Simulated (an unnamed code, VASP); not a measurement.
**Ni (Ni strained to the junction's net): VASP beside the unnamed code**

One calculation is typed for both programs; each brings its own data sets. How far apart do they land? The structure shown is the end of the unnamed-code relaxation below.

Calculated with the unnamed code; plane waves, with VASP 6.6.1 beside it; PBE.

### Step 1. The structure

It takes space group Fm-3m (No. 225, cubic). The conventional cell has a = 3.520 Å, b = 3.520 Å, c = 3.520 Å, α = 90.00°, β = 90.00°, γ = 90.00°. Ni has 12 Ni at 2.49 Å nearest.

### Step 2. The unnamed code: relaxation, PBE

The unnamed code runs on its default PAW (the set named soft_2) files.

This run makes the geometry at which the two programs are then compared.

The input, input.yaml:

```yaml
crystal:
  lattice:
    - [3.52, 0.0, 0.0]
    - [0.0, 3.52, 0.0]
    - [0.0, 0.0, 3.52]
  atoms:
    - { symbol: Ni, position: [0.0, 0.0, 0.0], spin: 0.7 }
    - { symbol: Ni, position: [0.5, 0.5, 0.0], spin: 0.7 }
    - { symbol: Ni, position: [0.5, 0.0, 0.5], spin: 0.7 }
    - { symbol: Ni, position: [0.0, 0.5, 0.5], spin: 0.7 }
magnetization:
  spin_polarized: true
kpoints:
  mp_grid: { grid: [10, 10, 9] }
scf:
  occupations: { method: fermi_dirac, width: 0.1 }
  max_iter: 150
hamiltonian:
  xc: pbe
relax:
  f_tol: 0.01
  max_steps: 40
  cell: { fix: [a, b, angles] }
```

Started as:

```sh
> dft run input.yaml --threads 8 --pin off --max-ram 40960MiB --backend cuda --events-out ev --progress --plain --runs-dir out
```

Numbers of over 12 decimals in the logs are rounded to 6 here.

Output:

```text
Warning: crystal.symmetry: narrowed to the stabiliser of the fixed cell quantities (relax.cell.fix) — unitary ops 192 → 64. The narrowing is safe, since a smaller group never makes results wrong: the run goes on under it, on as many k-points as the starting group would need, or more. Excluded: 128 operations that would move a fixed cell quantity at a test strain (relax.cell.fix fixes a, b, alpha, beta, gamma). The cell can leave their symmetry as it relaxes.
Engine: dft, aarch64-unknown-linux-gnu
Pseudopotentials: kind: paw
Pseudopotential: Ni, paw, valence charge 18, recommended cutoff 420 eV (normal), Ni.paw
Functional definition: PBE
  parameter kappa = 0.804
  parameter beta = 0.066725
  exchange = pbe_x(kappa = kappa, mu = beta*pi^2/3)
  correlation = pbe_c(beta = beta)
device memory: the entry about to start is reckoned to put 6.2 GiB on a device that reports 182.5 GiB free
GPU FFT provider: cuFFT
GPU libraries: cuBLAS 13.8.1, cuFFT 12.4.0, cuSOLVER 12.3.2
GPU matrix products: emulated (plane waves: as basis.precision tells), large ones in fixed point in workspaces of 1.00 GiB
Crystal: 4 atoms, lattice volume = 43.614 Å³
Basis set: ecut = 420 eV, 847 PW (Γ), exchange–correlation on 48×48×48 points (8 copies of the dense FFT grid, shifted against one another)
Bands: 45, of which v1, the nominal top of the filled ones, is band 36 counted from 1 (35 counted from 0)
Symmetry: 64 space group operations
k-points: 105 of 900
Non-local potential: Ni, projectors of the file, l = 0: 3, l = 1: 2, l = 2: 3, l = 3: 1
PAW form: soft (Blöchl's): semilocal exchange-correlation on the pseudo side does not see the compensation charge
PAW one-centre angular grid: Ni, 590 points (default); XC on 64 Gauss nodes
Initial density: superposition of atomic densities (chi_scale 0.1, normalization cell)
Starting moments: Σ|m| = 2.8 μB on 4 of 4 sites
Initial wavefunctions: pseudopotential atomic-orbital guess
GPU buffer pool allocated for 13824 grid points (all kernels)
GPU transforms: local potential and band sums: pruned to the plane-wave sphere, on 24×24×24
Functional: x = pbe(κ = 0.804, μ = 0.219515), c = pbe(β = 0.066725)
iter 1 solved again at ethr=2.59e-3 eV; its pass at ethr=3.10e-3 eV (dr2=1.87e0 eV) is discarded
SCF iter   1: F=—  HF=-23355.749048 eV  |F-HF|=—  |Δ(HF+E_count)|=         —  Δρ=6.57e-2 (↑1.89e-2 ↓6.57e-2)  dr2=1.87e0  dr2_m=2.31e-1  M=2.910 μB ∫|m|=3.067 μB  β_m=0.30  ethr=2.59e-3  ⟨swp⟩=1.0  Hψ=42255  notcnv=0
Mixer restart at iter 1: flushing history
preconditioner: auto → Kerker (q_TF=auto, 2.966 Å⁻¹)  [metal: Δε(μ)=0.004 eV  Ē_g=8.356 eV  σ=0.100 eV  W_gap=0.01  n_scr=18 (ndim 8)  ℏωp=35.6 eV  f_vac=0.000  D(μ)=6.84/eV (n_scr^D=92)]
spin=Collinear: Kerker preconditioning applied to the charge; magnetization (m = ρ↑ − ρ↓) channel mixes plain (no charge-response kernel on spin).
SCF iter   2: F=—  HF=-23355.640382 eV  |F-HF|=—  |Δ(HF+E_count)|=   1.09e-1  Δρ=2.51e-2 (↑2.51e-2 ↓1.60e-2)  dr2=5.17e-2  dr2_m=1.20e-1  M=2.855 μB ∫|m|=3.063 μB  β_m=0.31  ethr=2.59e-3  ⟨swp⟩=2.0  Hψ=14482  notcnv=0
SCF iter   3: F=—  HF=-23356.892828 eV  |F-HF|=—  |Δ(HF+E_count)|=         —  Δρ=2.53e-2 (↑2.53e-2 ↓9.26e-3)  dr2=9.02e-2  dr2_m=8.17e-2  M=2.872 μB ∫|m|=3.127 μB  β_m=0.31  ethr=7.17e-5  ⟨swp⟩=2.0  Hψ=17121  notcnv=0  defer=208
Mixer restart at iter 3: flushing history
SCF iter   4: F=—  HF=-23357.734221 eV  |F-HF|=—  |Δ(HF+E_count)|=   8.41e-1  Δρ=1.82e-2 (↑1.82e-2 ↓7.07e-3)  dr2=1.02e-1  dr2_m=2.27e-2  M=2.787 μB ∫|m|=3.067 μB  β_m=0.66  ethr=7.17e-5  ⟨swp⟩=2.2  Hψ=15755  notcnv=0  defer=210
SCF iter   5: F=—  HF=-23358.864978 eV  |F-HF|=—  |Δ(HF+E_count)|=    1.13e0  Δρ=1.00e-2 (↑5.06e-3 ↓1.00e-2)  dr2=6.79e-2  dr2_m=4.20e-3  M=2.613 μB ∫|m|=2.945 μB  β_m=0.83  ethr=7.17e-5  ⟨swp⟩=2.0  Hψ=18703  notcnv=0  defer=210
SCF iter   6: F=—  HF=-23358.978808 eV  |F-HF|=—  |Δ(HF+E_count)|=   1.14e-1  Δρ=7.09e-3 (↑2.94e-3 ↓7.09e-3)  dr2=2.77e-2  dr2_m=2.29e-3  M=2.557 μB ∫|m|=2.902 μB  β_m=0.75  ethr=7.17e-5  ⟨swp⟩=1.7  Hψ=12012  notcnv=0  defer=210
SCF iter   7: F=—  HF=-23358.994247 eV  |F-HF|=—  |Δ(HF+E_count)|=   1.54e-2  Δρ=2.04e-3 (↑2.04e-3 ↓1.35e-3)  dr2=1.73e-3  dr2_m=7.34e-5  M=2.542 μB ∫|m|=2.891 μB  β_m=0.68  ethr=3.85e-5  ⟨swp⟩=2.0  Hψ=15087  notcnv=0  defer=210
[...]
preconditioner: auto → none  [metal: Δε(μ)=0.002 eV  Ē_g=8.986 eV  σ=0.100 eV  W_gap=0.00  n_scr=6 (ndim 8)  ℏωp=35.6 eV  f_vac=0.000  D(μ)=6.62/eV (n_scr^D=92)]
[...]
SCF iter   4: F=—  HF=-23358.993587 eV  |F-HF|=—  |Δ(HF+E_count)|=   1.19e-7  Δρ=4.39e-6 (↑1.76e-6 ↓4.39e-6)  dr2=2.66e-9  dr2_m=3.42e-9  M=2.533 μB ∫|m|=2.884 μB  β_m=0.76  ethr=5.58e-12  ⟨swp⟩=2.1  Hψ=17443  notcnv=0
SCF iter   5: F=—  HF=-23358.993587 eV  |F-HF|=—  |Δ(HF+E_count)|=   5.78e-8  Δρ=6.10e-6 (↑1.98e-6 ↓6.10e-6)  dr2=1.52e-8  dr2_m=1.94e-9  M=2.533 μB ∫|m|=2.884 μB  β_m=0.77  ethr=3.69e-12  ⟨swp⟩=1.6  Hψ=11225  notcnv=0  recentre
SCF iter   6: F=—  HF=-23358.993587 eV  |F-HF|=—  |Δ(HF+E_count)|=   1.58e-8  Δρ=5.14e-7 (↑5.14e-7 ↓4.08e-7)  dr2=4.73e-11  dr2_m=5.48e-11  M=2.533 μB ∫|m|=2.884 μB  β_m=0.89  ethr=3.69e-12  ⟨swp⟩=2.1  Hψ=17437  notcnv=0
SCF iter   7: F=-23358.993587 eV  HF=-23358.993587 eV  |F-HF|=1.02e-10  |Δ(HF+E_count)|=  6.91e-11  Δρ=4.28e-7 (↑2.57e-7 ↓4.28e-7)  dr2=1.21e-10  dr2_m=3.89e-12  M=2.533 μB ∫|m|=2.884 μB  ethr=1.00e-12  ⟨swp⟩=1.9  Hψ=21796  notcnv=0
SCF 3 converged in 7 iterations: F = -23358.993587 eV  dr2 = 1.21e-10
relax step   3: F+E_penalty+E_count = -23358.99358692 eV  Δ(F+E_penalty+E_count) = +1.674e-6 eV  max|allowed force component| = 2.802e-27 eV/Å  Δτ_max = 0.0000 Å  P = +0.065 GPa  Ω = 43.629 Å³  energy of the carried Pulay correction = -5.448e-6 eV  fix = [a, b, alpha, beta, gamma]  reactions: a +0.098, b +0.098 GPa  (7 SCF iters, dr2 threshold 7.66e-9 eV, accepted)
device memory: the entry about to start is reckoned to put 6.2 GiB on a device that reports 182.5 GiB free
GPU FFT provider: cuFFT
GPU libraries: cuBLAS 13.8.1, cuFFT 12.4.0, cuSOLVER 12.3.2
GPU matrix products: emulated (plane waves: as basis.precision tells), large ones in fixed point in workspaces of 1.00 GiB
Initial wavefunctions: pseudopotential atomic-orbital guess (no wavefunctions were taken with the density)
GPU buffer pool allocated for 13824 grid points (all kernels)
GPU transforms: local potential and band sums: pruned to the plane-wave sphere, on 24×24×24
iter 1 solved again at ethr=1.06e-9 eV; its pass at ethr=3.10e-3 eV (dr2=7.60e-7 eV) is discarded
SCF iter   1: F=—  HF=-23358.993592 eV  |F-HF|=—  |Δ(HF+E_count)|=         —  Δρ=7.50e-7 (↑3.43e-7 ↓7.50e-7)  dr2=3.02e-10  dr2_m=2.20e-11  M=2.533 μB ∫|m|=2.884 μB  β_m=0.65  ethr=1.06e-9  ⟨swp⟩=4.5  Hψ=74706  notcnv=0
SCF iter   2: F=—  HF=-23358.993592 eV  |F-HF|=—  |Δ(HF+E_count)|=   2.73e-9  Δρ=2.76e-7 (↑2.76e-7 ↓2.36e-7)  dr2=4.53e-11  dr2_m=6.21e-13  M=2.533 μB ∫|m|=2.884 μB  β_m=0.48  ethr=1.00e-12  ⟨swp⟩=2.5  Hψ=17030  notcnv=0
SCF iter   3: F=—  HF=-23358.993592 eV  |F-HF|=—  |Δ(HF+E_count)|=  1.09e-11  Δρ=2.70e-7 (↑2.56e-7 ↓2.70e-7)  dr2=6.39e-11  dr2_m=1.30e-13  M=2.533 μB ∫|m|=2.884 μB  β_m=0.41  ethr=1.00e-12  ⟨swp⟩=2.3  Hψ=12347  notcnv=0
SCF iter   4: F=—  HF=-23358.993592 eV  |F-HF|=—  |Δ(HF+E_count)|=  1.82e-11  Δρ=6.00e-8 (↑2.46e-8 ↓6.00e-8)  dr2=7.79e-13  dr2_m=3.75e-13  M=2.533 μB ∫|m|=2.884 μB  β_m=0.70  ethr=1.00e-12  ⟨swp⟩=1.0  Hψ=9450  notcnv=0
SCF iter   5: F=-23358.993592 eV  HF=-23358.993592 eV  |F-HF|=3.64e-12  |Δ(HF+E_count)|=  1.46e-11  Δρ=1.55e-7 (↑4.97e-8 ↓1.55e-7)  dr2=1.04e-11  dr2_m=1.24e-12  M=2.533 μB ∫|m|=2.884 μB  ethr=1.00e-12  ⟨swp⟩=2.3  Hψ=29510  notcnv=0
SCF 4 converged in 5 iterations: F = -23358.993592 eV  dr2 = 1.04e-11
relax step   4: F+E_penalty+E_count = -23358.99359184 eV  Δ(F+E_penalty+E_count) = -4.923e-6 eV  max|allowed force component| = 2.745e-28 eV/Å  Δτ_max = 0.0000 Å  P = +0.065 GPa  Ω = 43.629 Å³  fix = [a, b, alpha, beta, gamma]  reactions: a +0.097, b +0.097 GPa  stress off target by 1.95e-5 GPa on what of the cell is left free  SCF on the basis re-selected at this cell (its energy is not comparable with the rows above)  (5 SCF iters)
basis re-selected at this cell: Δ(F+E_penalty+E_count) = -4.923e-6 eV, ΔP = -0.000 GPa vs the last step (what re-selecting the basis moved, of the pressure what is left beyond the Pulay correction that the steps carried, after the strain that the cell walked since its last selection, with what the two solves' SCF thresholds leave and, on support functions, any second-order correction that the steps lacked; it is no m [...]
SCF converged after 5 iterations
Magnetization: 2.5334 μB (37.2667 up, 34.7333 down)
Absolute magnetization: 2.8869 μB (∫|ρ↑−ρ↓|, with the PAW one-centre terms)
Spin contamination: 0.0272 ħ² per cell (⟨S²⟩ above its minimum at these occupations)
Per-site moments (μB) at R_I (Å): [(0.670871, 1.026719), (0.670871, 1.026719), (0.670871, 1.026719), (0.670871, 1.026719)]
Free energy (F): -23358.993592 eV
Harris-Foulkes:  -23358.993592 eV  (|F-HF|=3.64e-12)
Internal energy: -23358.779767 eV  (E = F + TS)
E sigma→0 (E₀):  -23358.886679 eV
Entropy (-TS):   -0.213825 eV (-53.456 meV/atom)
Fermi energy:    18.117902 eV
--- Per-component energies (eV) ---
  E_band       = -1140.760298
  E_kinetic    = 1128.173750
  E_local      = -13764.676111  (includes V_loc(G=0)·N_el)
  E_nonlocal   = 2542.322508
  E_hartree    = 5745.418081
  E_xc         = -339.096981
  E_vxc        = -437.259101  (∫ρ·V_xc dr)
  E_paw        = -6518.558542  (= ΣΔE_a)
  E_vpaw       = -2100.160370  (= ΣTr[D̂ρ^β])
  E_aug_tail   = 0.002368  (compensation charges beyond the density's cutoff)
  E_ewald      = -12152.364840
  E_smearing   = -0.213825  (= −TS)
  E_closure    = -0.000000  (closes the sum)
  Σ components = -23358.993592   (vs F -23358.993592, Δ=0.00e0)
--- Forces (eV/Å), atoms counted from 1 ---
  atom   1  Ni     0.00000000    -0.00000000    -0.00000000
  atom   2  Ni     0.00000000     0.00000000     0.00000000
  atom   3  Ni     0.00000000     0.00000000     0.00000000
  atom   4  Ni    -0.00000000     0.00000000     0.00000000
  max |Σ_I F_I| component: 5.17e-28 eV/Å
--- Stress (GPa, compression-positive) ---
        0.097313       0.000000       0.000000
        0.000000       0.097313       0.000000
       -0.000000      -0.000000      -0.000020
  P = ⅓ Tr σ = 0.0649 GPa (0.649 kbar)
--- Band table (eV; the first three rows and the last of 210) ---
  k-point 0 ↑: bands = [... 32 lower, 17.6528, 17.6533, 17.6533, 17.6552, 17.6552, 20.4646, 20.4725, 20.4725, ... 5 higher]
  k-point 1 ↑: bands = [... 32 lower, 17.5406, 17.5729, 17.5729, 17.6554, 17.6554, 19.6695, 20.9586, 20.9586, ... 5 higher]
  k-point 2 ↑: bands = [... 32 lower, 17.3519, 17.3519, 17.4771, 17.6557, 17.6557, 18.1611, 22.0500, 22.0500, ... 5 higher]
  k-point 104 ↓: bands = [... 32 lower, 18.2731, 18.2731, 18.2731, 18.2731, 18.4658, 18.4658, 18.4658, 18.4658, ... 5 higher]
--- Relaxed structure (3 steps of the walk, 3 accepted, 1 SCFs on fresh bases) ---
  F+E_penalty+E_count = -23358.99359184 eV   max|allowed force component| = 2.745e-28 eV/Å   (the final SCF, on the basis selected at the relaxed cell)
  cell:  # Å, volume = 43.6292 Å³
    - [3.52, 0, 0]
    - [0, 3.52, 0]
    - [0, 0, 3.521207]
  atoms:
    - { symbol: Ni, position: [0, 0, 0] }
    - { symbol: Ni, position: [0.500000, 0.500000, 0] }
    - { symbol: Ni, position: [0.500000, 0, 0.500000] }
    - { symbol: Ni, position: [0, 0.500000, 0.500000] }
```

The job ended after 5.7 s (1 × NVIDIA GB200 with 8 threads of Arm Neoverse V2, shared host; peak memory 1.1 GiB).

[end of part 1 of 2]

[Lines on the potential files, build, host, timing and source positions are cut from VASP's logs without a mark.]

[Logs are printed without paths, hosts, clocks, repeated set-up lines and the standing remarks that a program may print on its own settings, such as how far it seeks lower states.]

[Hosts, paths, dates, database ids (printed as entryN), source tags and the programs' standing remarks are cut or masked in the printed files.]

[VASP runs that did not converge can be left out without a line of their own.]
